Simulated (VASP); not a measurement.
VASP runs on HfO2 (space group P4_2/nmc) share one base input (PBE GGA, plane waves, VASP's PBE PAW potentials (set 64)) and change the settings named in each case.

INCAR:
```
SYSTEM = HfO2
PREC = Accurate; ENCUT = 400; LREAL = F
LASPH = T
EDIFF = 1E-6; NELM = 100; ALGO = Normal
LMAXMIX = 6
ISMEAR = -1; SIGMA = 0.01
GGA = PE
ISIF = 2
LWAVE = F; LCHARG = F
```

File KPOINTS:
```
Automatic mesh
0
Gamma
8 8 5
0 0 0
```

POSCAR:
```
HfO2
1
    3.5249300000     0.0000000000     0.0000000000
    0.0000000000     3.5249300000     0.0000000000
    0.0000000000     0.0000000000     5.1237620000
Hf O
2 4
Direct
  0.5000000000   0.5000000000   0.5000000000
  0.0000000000   0.0000000000   0.0000000000
  0.0000000000   0.5000000000   0.6972100000
  0.0000000000   0.5000000000   0.1972100000
  0.5000000000   0.0000000000   0.8027900000
  0.5000000000   0.0000000000   0.3027900000
```

POTCAR, in this order: Hf_pv O (PBE.64 set). Program: vasp_std.

```
change                                                                                                                                                              E(σ→0) (eV/atom)  pressure (GPa)  largest force (eV/Å)  gap on the mesh (eV)
------------------------------------------------------------------------------------------------------------------------------------------------------------------  ----------------  --------------  --------------------  --------------------
base run                                                                                                                                                                    -10.1034            8.43                 0.255                  4.86
GGA removed, POTCAR Hf_pv O (LDA.64 set)                                                                                                                                    -11.0532           -6.03                 0.153                  4.66
GGA_COMPAT = .FALSE., LNONCOLLINEAR = .TRUE., LSORBIT = .TRUE., MAGMOM = 0.0 0.0 0.0 0.0 0.0 0.0 0.0 0.0 0.0 0.0 0.0 0.0 0.0 0.0 0.0 0.0 0.0 0.0, program vasp_ncl          -10.3119            8.47                 0.242                  4.82
KPOINTS 2×2×1 Γ-centred mesh                                                                                                                                                 -9.9425           10.61                 0.066                  4.87
LDAU = .TRUE., LDAUJ = 0 0, LDAUL = 2 -1, LDAUTYPE = 2, LDAUU = 5.0 0                                                                                                        -9.0779           25.30                 1.050                  5.41
```
 Energies of different potentials or functionals have different zeros. At this cut-off the stress carries a Pulay error, which pulls relaxed volumes low.

The structure comes from a computed database's HfO2 entry; how it stands against other phases isn't given here. The cell was not relaxed at this level, forces remain on its atoms, and it may have been scaled.
